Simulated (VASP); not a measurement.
These are modified Becke-Johnson potential (mBJ), VASP's PBE PAW potentials (set 64) (plane waves; VASP) values and carry that method's errors.

Input for VASP

File KPOINTS:
```
Automatic mesh
0
Gamma
6 6 4
0 0 0
```

KPOINTS_OPT:
```
k-points along high-symmetry lines
7
Line-mode
Reciprocal
  0.000000   0.000000   0.000000 ! GAMMA
  0.500000   0.000000   0.000000 ! M

  0.500000   0.000000   0.000000 ! M
  0.333333   0.333333   0.000000 ! K

  0.333333   0.333333   0.000000 ! K
  0.000000   0.000000   0.000000 ! GAMMA

  0.000000   0.000000   0.000000 ! GAMMA
  0.000000   0.000000   0.500000 ! A

  0.000000   0.000000   0.500000 ! A
  0.500000   0.000000   0.500000 ! L

  0.500000   0.000000   0.500000 ! L
  0.333333   0.333333   0.500000 ! H

  0.333333   0.333333   0.500000 ! H
  0.000000   0.000000   0.500000 ! A

  0.500000   0.000000   0.500000 ! L
  0.500000   0.000000   0.000000 ! M

  0.333333   0.333333   0.500000 ! H
  0.333333   0.333333   0.000000 ! K
```

**INCAR**
```
! general
SYSTEM =Se
PREC   =Accurate
ENCUT  =520
LREAL  =.FALSE.
LASPH  =.TRUE.

! electronic loop
EDIFF  =1E-6
NELM   =200
ALGO   =Normal
LMAXMIX=4
LMIXTAU=.TRUE.

! smearing
ISMEAR =0
SIGMA  =0.05

! functional
METAGGA=MBJ

! ions
ISIF   =0

! output
LWAVE  =.FALSE.
LCHARG =.FALSE.
```

POSCAR:
```
Se
1
    2.2632651768    -3.9200902611     0.0000000000
    2.2632651768     3.9200902611     0.0000000000
    0.0000000000     0.0000000000     5.0457517313
Se
3
Direct
  0.0000000000   0.2188512717   0.6666670000
  0.7811487283   0.7811487283   0.0000000000
  0.2188512717   0.0000000000   0.3333330000
```

POTCAR, in this order: Se (PBE.64 set). Program: vasp_std. Read from the step before: WAVECAR.

Q: What will the output report for the number of irreducible k-points (NKPTS), largest plane-wave count, number of space-group operations, FFT grid (NGX, NGY, NGZ)?

A: 
- number of irreducible k-points (NKPTS) = 24
- largest plane-wave count = 2461
- number of space-group operations = 6
- FFT grid (NGX, NGY, NGZ) = 36 × 36 × 40

The compound is Se in the trig structure. It was relaxed first, which changed the volume by +9 %. The cell's shape comes from a PBE relaxation.
